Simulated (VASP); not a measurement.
```
CELL_PARAMETERS angstrom
      0.00000     3.70762     3.60657
      3.67176     0.00000     3.60657
      3.67176     3.70762     0.00000
ATOMIC_POSITIONS crystal
  K  0.25000 0.25000 0.25000
  K  0.75000 0.75000 0.75000
  S  0.99261 0.00739 0.00739
```

The base run (VASP): PBE GGA, plane waves, VASP's PBE PAW potentials (set 64). Run with 400 eV cut-off, 5×5×5 Γ-centred mesh, Gaussian smearing of 0.050 eV, potentials K_sv S.

One setting is varied; ΔE counts from the base run. The base run took about 20 core-seconds. Times come from single runs on busy shared machines, so they are rough: good to a factor of about 2.

| setting | cost over the base run | electronic steps | ΔE (meV/atom) |
|---|---|---|---|
| base run | reference | 14 | 0.0 |
| AMIX = 0.2, BMIX = 1.0, IMIX = 4 | within a factor of 2 | 17 | 0.0 |
| AMIX = 0.05, BMIX = 1.0, IMIX = 4 | within a factor of 2 | 20 | 0.0 |
| AMIX = 0.2, BMIX = 3.0, IMIX = 4 | within a factor of 2 | 20 | 0.0 |
| AMIX = 0.2, BMIX = 1.0, IMIX = 1 | about 5 times | 50 | 0.0 |

Left out are runs that failed, have no time on record or changed the cell.

The compound is K2S in the antifluorite structure. The cell was not relaxed at this level, it is distorted from the ideal structure.
